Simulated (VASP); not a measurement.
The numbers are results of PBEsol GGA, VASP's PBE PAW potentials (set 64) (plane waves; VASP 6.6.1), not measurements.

The input files of a VASP run:

**INCAR**
```
SYSTEM = Bi
PREC = Accurate
ENCUT = 500
EDIFF = 1E-6
NELM = 100
ALGO = Normal
LREAL = .FALSE.
LASPH = .TRUE.
ISMEAR = 1
SIGMA = 0.1
GGA = PS
LMAXMIX = 4
LWAVE = .FALSE.
LCHARG = .FALSE.
IBRION = 2
ISIF = 3
NSW = 40
EDIFFG = -0.02
PSTRESS = 450
```

### POSCAR
```
Bi
1
    3.4965689208    -2.0178551836    -0.0659186789
    3.4965689208     2.0178551836    -0.0659186789
    2.3945899015    -0.0000000000     3.2508492068
Bi
2
Direct
  0.2499678695   0.2499678695   0.2499678701
  0.7500321305   0.7500321305   0.7500321299
```

KPOINTS:
```
Automatic mesh
0
G
  11 11 11
```

POTCAR, in this order: Bi_d (PBE.64 set). Program: vasp_std.

The resulting files:

**OSZICAR**
```
       N       E                     dE             d eps       ncg     rms          rms(c)
DAV:   1     0.296681868285E+03    0.29668E+03   -0.16614E+04  5575   0.215E+03
DAV:   2     0.160809769192E+02   -0.28060E+03   -0.27613E+03  5557   0.483E+02
DAV:   3    -0.582014703350E+01   -0.21901E+02   -0.21499E+02  6479   0.155E+02
DAV:   4    -0.654458320516E+01   -0.72444E+00   -0.71823E+00  6510   0.288E+01
DAV:   5    -0.657932243018E+01   -0.34739E-01   -0.34735E-01  7592   0.572E+00    0.174E+00
DAV:   6    -0.653573184523E+01    0.43591E-01   -0.27902E-02  7536   0.199E+00    0.966E-01
DAV:   7    -0.651238660693E+01    0.23345E-01   -0.17316E-02  7152   0.170E+00    0.112E-01
DAV:   8    -0.651213970320E+01    0.24690E-03   -0.88678E-04  6285   0.361E-01    0.305E-02
DAV:   9    -0.651214548406E+01   -0.57809E-05   -0.34201E-05  7706   0.517E-02    0.449E-03
DAV:  10    -0.651214216893E+01    0.33151E-05   -0.45252E-06  6494   0.324E-02    0.153E-03
DAV:  11    -0.651214205122E+01    0.11771E-06   -0.16380E-07  3275   0.563E-03
   1 F= 0.65510794E+01 E0= 0.65507609E+01  d E =0.655108E+01
```

**OUTCAR**
```
------------------------ aborting loop because EDIFF is reached ----------------------------------------
  FORCE on cell =-STRESS in cart. coord.  units (eV):
  Direction    XX          YY          ZZ          XY          YZ          ZX
  --------------------------------------------------------------------------------------
  Total       13.0735607     13.0673304     13.0680919      0.0000000      0.0000000      0.0020232
  in kB      450.3561645    450.1415435    450.1677787      0.0000000      0.0000000      0.0696953
  external PRESSURE =       0.2218289 kB  Pullay stress =     450.0000000 kB
  volume of cell :       46.51
      direct lattice vectors                 reciprocal lattice vectors
     3.496568921 -2.017855184 -0.065918679     0.141038754 -0.247787851 -0.103889770
     3.496568921  2.017855184 -0.065918679     0.141038754  0.247787851 -0.103889770
     2.394589901  0.000000000  3.250849207     0.005719791  0.000000000  0.303398707
 POSITION                                       TOTAL-FORCE (eV/Angst)
 -----------------------------------------------------------------------------------
      2.34663      0.00000      0.77965         0.003727      0.000000      0.001238
      7.04110      0.00000      2.33936        -0.003727      0.000000     -0.001238
 -----------------------------------------------------------------------------------
    total drift:                               -0.000000      0.000000     -0.000000
  FREE ENERGIE OF THE ION-ELECTRON SYSTEM (eV)
  ---------------------------------------------------
  free  energy   TOTEN  =        -6.5121420512 eV

  energy  without entropy=       -6.5130975532  energy(sigma->0) =       -6.51246055
  enthalpy is  TOTEN    =         6.5510793855 eV   P V=       13.0632214367

 reached required accuracy - stopping structural energy minimisation
```
(Selected blocks of OUTCAR.)

**OUTCAR**
```
 val. band max:       12.0704948712   @ k =   0.3636   0.1818   0.1818

 cond. band min:      12.1813649679   @ k =  -0.2727   0.0909   0.0000


 Fermi energy:        12.1183159848

 k-point     1 :       0.0000    0.0000    0.0000
  band No.  band energies     occupation
      1     -12.0422      2.00000
      2     -12.0421      2.00000
      3     -11.6136      2.00000
      4     -11.6131      2.00000
      5     -11.6131      2.00000
      6     -10.9745      2.00000
      7     -10.9745      2.00000
      8     -10.9744      2.00000
      9     -10.6248      2.00000
     10     -10.6248      2.00000
     11      -4.5292      2.00000
     12       6.7835      2.00000
     13       9.8519      2.00000
     14       9.8630      2.00000
     15       9.8631      2.00000
     16      15.9892      0.00000
     17      15.9893      0.00000
     18      15.9912      0.00000
     19      16.9877      0.00000

 k-point     2 :       0.0909   -0.0000   -0.0000
  band No.  band energies     occupation
      1     -12.0167      2.00000
      2     -12.0167      2.00000
      3     -11.6011      2.00000
      4     -11.5990      2.00000
      5     -11.5986      2.00000
      6     -10.9867      2.00000
      7     -10.9857      2.00000
      8     -10.9856      2.00000
      9     -10.6573      2.00000
     10     -10.6572      2.00000
     11      -4.4080      2.00000
     12       5.9975      2.00000
     13       9.8964      2.00000
     14       9.9060      2.00000
     15      10.3948      2.00000
     16      15.4616      0.00000
     17      15.5785      0.00000
     18      15.5798      0.00000
     19      16.3426      0.00000

 k-point     3 :       0.1818    0.0000   -0.0000
  band No.  band energies     occupation
      1     -11.9419      2.00000
      2     -11.9418      2.00000
      3     -11.5654      2.00000
      4     -11.5572      2.00000
      5     -11.5567      2.00000
      6     -11.0231      2.00000
      7     -11.0188      2.00000
...
```

Unless said otherwise, spin-orbit coupling is left out, though it shifts the bands of the heavy elements here.

The crystal is Bi, started from the a7 structure. At this pressure the a7 distortion has vanished: the atoms sit at 0.25 and 0.75 and the cell is almost exactly simple cubic. This is a hypothetical phase here, as real Bi is bcc at such pressures. It is a metal, so the printed band maximum and minimum are only the mesh levels next to the Fermi energy, not the edges of a gap. It was relaxed first under an external pressure of 45 GPa.
